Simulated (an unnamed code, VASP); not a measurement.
# PtSe2: VASP beside the unnamed code, part 2 of 2

One calculation is typed for both programs; each brings its own data sets. How far apart do they land? The cell is generated by rule, not measured, and may not be a known phase. The cell is taken from a series of runs on this material, whose earlier steps may have relaxed, scaled, displaced or heated it; both programs get it as it stands.

VASP 6.6.1 and the unnamed code.

So far: The starting structure; VASP: relaxation of cell and atoms, PBEsol, pair 1; the unnamed code: relaxation of cell and atoms, PBEsol, pair 1; Comparison.

### Step 5. VASP: relaxation of cell and atoms, PBEsol, pair 2

Level of this step: PBEsol; plane waves and PAW (Pt, Se); invented cell (VASP).

The relaxed volume is the usual yardstick between codes: in a stiff, nearly cubic crystal its relative difference is about their pressure difference at one cell divided by the bulk modulus. This pair takes another cell of the material, with 12 atoms against 3 for the pair before.

INCAR reads:

```
SYSTEM = PtSe2
PREC = Accurate
ENCUT = 500
EDIFF = 1E-07
NELM = 120
ISMEAR = 1
SIGMA = 0.2
LREAL = .FALSE.
ALGO = Normal
GGA = PS
NBANDS = 56
LASPH = .TRUE.
LORBIT = 11
LWAVE = .FALSE.
LCHARG = .FALSE.
ISIF = 3
IBRION = 2
NSW = 80
EDIFFG = -0.005
GGA_COMPAT = .FALSE.
NELMIN = 4
KPAR = 2
```

POSCAR reads:

```
PtSe2
1.0
    0.0000000000      0.0000000000     -6.1983290000
    6.1983290000      0.0000000000      0.0000000000
    3.0991640000     -6.1983290000     -3.0991640000
Pt Se
4 8
Direct
    0.7500000807      0.2500000000      0.4999999193
    0.2500000000      0.7500000807      0.4999999193
    0.4999999193      0.4999999193      0.0000000000
    0.0000000000      0.0000000000      0.0000000000
    0.6250000807      0.6604935177      0.2499999597
    0.1250000000      0.0895065630      0.2499999597
    0.4104935177      0.8750000000      0.7500000403
    0.8395065630      0.3750000807      0.7500000403
    0.3395066436      0.3750000807      0.7500000403
    0.9104934370      0.8750000000      0.7500000403
    0.1250000000      0.5895066436      0.2499999597
    0.6250000807      0.1604934370      0.2499999597
```

KPOINTS reads:

```
Automatic mesh
0
Gamma
6 6 6
0 0 0
```

The projector-augmented-wave data sets are Pt and Se (PBE family, release 64).

Launch:

```
$ mpirun -np 2 vasp_std
```

Numbers of over 12 decimals in the logs are rounded to 6 here.

Output:

```text
[banner, memory and clock lines left out]
running    2 mpi-ranks, on    1 nodes
[...]
[... a notice as in an earlier step ...]

 LDA part: xc-table for (Slater+PW92), standard interpolation
 POSCAR, INCAR and KPOINTS ok, starting setup
[...]
entering main loop
       N       E                     dE             d eps       ncg     rms          rms(c)
DAV:   1     0.500505942457E+03    0.50051E+03   -0.39127E+04  3360   0.137E+03
DAV:   2    -0.215170608093E+02   -0.52202E+03   -0.49898E+03  3904   0.262E+02
DAV:   3    -0.596729323366E+02   -0.38156E+02   -0.36434E+02  4088   0.656E+01
DAV:   4    -0.605823123478E+02   -0.90938E+00   -0.89773E+00  3776   0.107E+01
[...]
DAV:  13    -0.582055413319E+02    0.91606E-07   -0.56621E-06  3640   0.786E-03    0.229E-03
DAV:  14    -0.582055416464E+02   -0.31456E-06   -0.31051E-07  3144   0.201E-03    0.127E-03
DAV:  15    -0.582055415765E+02    0.69907E-07   -0.42206E-08  1840   0.102E-03
   1 F= -.58205542E+02 E0= -.58201182E+02  d E =-.582055E+02
[... from here on, the cycles between the ionic steps are left out ...]
   2 F= -.58204294E+02 E0= -.58199774E+02  d E =0.124769E-02
   3 F= -.58208821E+02 E0= -.58204388E+02  d E =-.327919E-02
   4 F= -.58209231E+02 E0= -.58204902E+02  d E =-.410272E-03
   5 F= -.58210089E+02 E0= -.58206068E+02  d E =-.126829E-02
   6 F= -.58210140E+02 E0= -.58206713E+02  d E =-.131943E-02
   7 F= -.58210405E+02 E0= -.58206693E+02  d E =-.158462E-02
   8 F= -.58210739E+02 E0= -.58207027E+02  d E =-.333838E-03
   9 F= -.58210892E+02 E0= -.58207171E+02  d E =-.486412E-03
  10 F= -.58210893E+02 E0= -.58207171E+02  d E =-.488102E-03
  11 F= -.58210689E+02 E0= -.58207001E+02  d E =0.204168E-03
  12 F= -.58210905E+02 E0= -.58207189E+02  d E =-.114043E-04
[...]
reached required accuracy - stopping structural energy minimisation
```

From OUTCAR (step 5):

```text
  Total        0.0011447      0.0044001      0.0011447      0.0000000     -0.0000000     -0.0000000
  in kB        0.0076507      0.0294074      0.0076507      0.0000000     -0.0000000     -0.0000000
  external PRESSURE =       0.0149029 kB  Pullay stress =       0.0000000 kB

 POSITION                                       TOTAL-FORCE (eV/Angst)
 -----------------------------------------------------------------------------------
      3.10233     -3.11350     -6.20467        -0.000000      0.000000     -0.000000
      6.20467     -3.11350     -3.10233        -0.000000     -0.000000     -0.000000
      3.10233      0.00000     -3.10233         0.000000     -0.000000      0.000000
      0.00000     -0.00000     -0.00000        -0.000000     -0.000000      0.000000
      4.88941     -1.55675     -4.65350         0.000015      0.000000     -0.000000
      1.31526     -1.55675     -1.55117        -0.000015     -0.000000     -0.000000
      7.75584     -4.67024     -4.88941        -0.000000      0.000000     -0.000015
      4.65350     -4.67024     -7.51993        -0.000000     -0.000000      0.000015
      4.65350     -4.67024     -4.41760         0.000000     -0.000000      0.000015
      7.75584     -4.67024     -7.99174        -0.000000      0.000000     -0.000015
      4.41760     -1.55675     -1.55117        -0.000015     -0.000000     -0.000000
      1.78707     -1.55675     -4.65350         0.000015      0.000000      0.000000
 -----------------------------------------------------------------------------------
    total drift:                               -0.000696     -0.000394      0.000726

  FREE ENERGIE OF THE ION-ELECTRON SYSTEM (eV)
  ---------------------------------------------------
  free  energy   TOTEN  =       -58.2109048985 eV

  energy  without entropy=      -58.1997570683  energy(sigma->0) =      -58.20718896

[... 1 part as in an earlier step ...]

[... 3 further parts left out ...]
[key lines of the parts left out:]
E-fermi :   6.8919
```

The run keeps the 16 symmetry operations of its start, so it cannot find a distortion of lower symmetry.

### Step 6. The unnamed code: relaxation of cell and atoms, PBEsol, pair 2

The same cell, functional, mesh and smearing now go to the unnamed code, which takes its cutoff from its data sets.

The cell is taken from a series of runs on this material, whose earlier steps may have relaxed, scaled, displaced or heated it; both programs get it as it stands.

input.yaml reads:

```yaml
crystal:
  lattice:
    - [0.0, 0.0, -6.1983288103]
    - [6.1983288103, 0.0, 0.0]
    - [3.0991644051, -6.1983288103, -3.0991644051]
  atoms:
    - { symbol: Pt, position: [0.75, 0.25, 0.5] }
    - { symbol: Pt, position: [0.25, 0.75, 0.5] }
    - { symbol: Pt, position: [0.5, 0.5, 0.0] }
    - { symbol: Pt, position: [0.0, 0.0, 0.0] }
    - { symbol: Se, position: [0.625, 0.6604934381, 0.25] }
    - { symbol: Se, position: [0.125, 0.0895065619, 0.25] }
    - { symbol: Se, position: [0.4104934381, 0.875, 0.75] }
    - { symbol: Se, position: [0.8395065619, 0.375, 0.75] }
    - { symbol: Se, position: [0.3395065619, 0.375, 0.75] }
    - { symbol: Se, position: [0.9104934381, 0.875, 0.75] }
    - { symbol: Se, position: [0.125, 0.5895065619, 0.25] }
    - { symbol: Se, position: [0.625, 0.1604934381, 0.25] }
kpoints:
  mp_grid: { grid: [6, 6, 6] }
hamiltonian:
  xc: pbesol
scf:
  occupations: { method: methfessel_paxton, width: 0.2 }
output:
  forces: true
  stress: true
  eigenvalues: true
relax:
  adjacent_minimum: "off"
  f_tol: 0.002
  max_steps: 120
  cell: { stress_tol: 0.03 }
```

Launch:

```
$ dft run input.yaml --threads 4 --pin off --max-ram 7168MiB --backend cpu --events-out ev --progress --plain --runs-dir out
```

Output:

```text
[...]
Crystal: 12 atoms, lattice volume = 238.135 Å³
Basis set: ecut = 420 eV, 4725 PW (Γ), exchange–correlation on 90×90×108 points (8 copies of the dense FFT grid, shifted against one another)
Bands: 120, of which v1, the nominal top of the filled ones, is band 100 counted from 1 (99 counted from 0)
Symmetry: 16 space group operations
[...]
k-points: 30 of 216
[...]
- { symbol: Se, position: [0.625000, 0.663933, 0.250000] }
    - { symbol: Se, position: [0.125000, 0.086067, 0.250000] }
    - { symbol: Se, position: [0.413933, 0.875000, 0.750000] }
    - { symbol: Se, position: [0.836067, 0.375000, 0.750000] }
    - { symbol: Se, position: [0.336067, 0.375, 0.75] }
    - { symbol: Se, position: [0.913933, 0.875000, 0.750000] }
    - { symbol: Se, position: [0.125000, 0.586067, 0.250000] }
    - { symbol: Se, position: [0.625000, 0.163933, 0.250000] }
[key lines of the parts left out:]
SCF converged after 6 iterations
Free energy (F): -92928.447932 eV
Fermi energy:    13.765046 eV
P = ⅓ Tr σ = -0.0056 GPa (-0.056 kbar)
```

The job ended after 90 s (4 threads of Arm Neoverse V1, shared host; peak memory 1.3 GiB).

### Step 7. Differences

What differs besides the data sets and the points named for the pairs above, as far as they apply: the data sets hold 200 valence electrons in the unnamed code (on its default PAW (the set named soft_2) files) and 88 in VASP. Total energies have different zeros and are not compared.

Compared:

```csv
quantity,unnamed code,VASP,difference
volume (Å³),239.73,239.73,+0.00 %
"edge a after relaxation, in the typed setting (Å)",6.205,6.205,+0.00 %
"edge c after relaxation, in the typed setting (Å)",7.617,7.617,-0.01 %
```

### Step 8. Outcome

| Item | Value |
| --- | --- |
| difference in volume (relaxation of cell and atoms, PBEsol, pair 1) | -0.026 % |
| difference in edge c after relaxation, in the typed setting (relaxation of cell and atoms, PBEsol, pair 2) | -0.0066 % |

The difference in volume is -0.026 % (relaxation of cell and atoms, PBEsol, pair 1), within the 1.2 % picked in this series as the mark of a large difference, as far as the stopping tolerances let one tell. The data sets hold unlike numbers of valence electrons (50 in the unnamed code and 22 in VASP and 200 in the unnamed code and 88 in VASP), so part of the differences may come from the potentials. 1 further pair of this series is not shown here. How closely two codes agree says nothing of how well the functional describes the real material.

[Lines on the potential files, build, host, timing and source positions are cut from VASP's logs without a mark.]

[Logs are printed without paths, hosts, clocks, repeated set-up lines and the standing remarks that a program may print on its own settings, such as how far it seeks lower states.]

[Hosts, paths, dates, database ids (printed as entryN), source tags and the programs' standing remarks are cut or masked in the printed files.]

[VASP runs that did not converge can be left out without a line of their own.]
